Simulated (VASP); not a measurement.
These are PBE GGA, VASP's PBE PAW potentials (set 64) (plane waves; VASP 6.6.1) values and carry that method's errors.

VASP input:

**KPOINTS**
```
Automatic mesh
0
gamma
 8 8 8
```

INCAR:
```
# general
SYSTEM =EuO
PREC   =Accurate
ENCUT  =600   # plane-wave cut-off (eV)
LREAL  =.FALSE.   # projection in real space or not
LASPH  =.TRUE.

# electronic loop
EDIFF  =1E-7
NELM   =100   # most electronic steps
ALGO   =Normal   # blocked Davidson
LMAXMIX=6

# smearing
ISMEAR =0
SIGMA  =0.05   # width (eV)

# functional
GGA    =PE

# ions
ISIF   =2

# output
LWAVE  =.FALSE.
LCHARG =.FALSE.
```

### POSCAR
```
EuO
4.9777680
  0.0000000000   0.5000000476   0.5000000476
  0.5000000476   0.0000000000   0.5000000476
  0.5000000476   0.5000000476   0.0000000000
Eu O
1 1
Cart
  0.0100446626  -0.0000000000  -0.0000000000
  0.5000000476   0.5000000476   0.5000000476
```

POTCAR, in this order: Eu_2 O (PBE.64 set). Program: vasp_std.

Output of the run:

OSZICAR:
```
       N       E                     dE             d eps       ncg     rms          rms(c)
DAV:   1     0.970747008197E+02    0.97075E+02   -0.69120E+03  1370   0.137E+03
DAV:   2    -0.615507623310E+01   -0.10323E+03   -0.97355E+02  1942   0.343E+02
DAV:   3    -0.150116859517E+02   -0.88566E+01   -0.87363E+01  1987   0.101E+02
DAV:   4    -0.151495579307E+02   -0.13787E+00   -0.13744E+00  2125   0.115E+01
DAV:   5    -0.151508711942E+02   -0.13133E-02   -0.13128E-02  1944   0.770E-01    0.166E+01
DAV:   6    -0.133039751255E+02    0.18469E+01   -0.13066E+01  2064   0.300E+01    0.167E+01
DAV:   7    -0.132106782414E+02    0.93297E-01   -0.55226E-01  1981   0.713E+00    0.997E+00
DAV:   8    -0.132211653811E+02   -0.10487E-01   -0.81105E-02  2046   0.385E+00    0.526E-01
DAV:   9    -0.132210105677E+02    0.15481E-03   -0.27023E-03  1630   0.506E-01    0.130E-01
DAV:  10    -0.132214171951E+02   -0.40663E-03   -0.68129E-04  1923   0.310E-01    0.887E-02
DAV:  11    -0.132214219367E+02   -0.47416E-05   -0.37129E-05  2072   0.802E-02    0.351E-02
DAV:  12    -0.132214267110E+02   -0.47743E-05   -0.72967E-06  1460   0.259E-02    0.174E-03
DAV:  13    -0.132214268331E+02   -0.12212E-06   -0.17348E-07  1655   0.437E-03    0.971E-04
DAV:  14    -0.132214268909E+02   -0.57796E-07   -0.23697E-08   911   0.201E-03
   1 F= -.13221427E+02 E0= -.13221427E+02  d E =-.274509E-11
```

File OUTCAR:
```
------------------------ aborting loop because EDIFF is reached ----------------------------------------
  FORCE on cell =-STRESS in cart. coord.  units (eV):
  Direction    XX          YY          ZZ          XY          YZ          ZX
  --------------------------------------------------------------------------------------
  Total        0.0433915     -0.0323815     -0.0323815      0.0000000     -0.0000000     -0.0000000
  in kB        2.2546071     -1.6825311     -1.6825311      0.0000000     -0.0000000     -0.0000000
  external PRESSURE =      -0.3701517 kB  Pullay stress =       0.0000000 kB
  volume of cell :       30.84
      direct lattice vectors                 reciprocal lattice vectors
     0.000000000  2.488884237  2.488884237    -0.200893233  0.200893233  0.200893233
     2.488884237  0.000000000  2.488884237     0.200893233 -0.200893233  0.200893233
     2.488884237  2.488884237  0.000000000     0.200893233  0.200893233 -0.200893233
 POSITION                                       TOTAL-FORCE (eV/Angst)
 -----------------------------------------------------------------------------------
      0.05000      2.48888      2.48888        -0.089159      0.000000      0.000000
      2.48888      2.48888      2.48888         0.089159      0.000000      0.000000
 -----------------------------------------------------------------------------------
    total drift:                                0.000119      0.000000      0.000000
  FREE ENERGIE OF THE ION-ELECTRON SYSTEM (eV)
  ---------------------------------------------------
  free  energy   TOTEN  =       -13.2214268909 eV

  energy  without entropy=      -13.2214268909  energy(sigma->0) =      -13.22142689
```
(Selected blocks of OUTCAR.)

The 4f electrons are frozen in the core of the lanthanide potential, so 4f levels, which can set the real gap, and their magnetism are missing.

The compound is EuO in the rock salt structure. This cell was strained or had an atom moved on purpose.
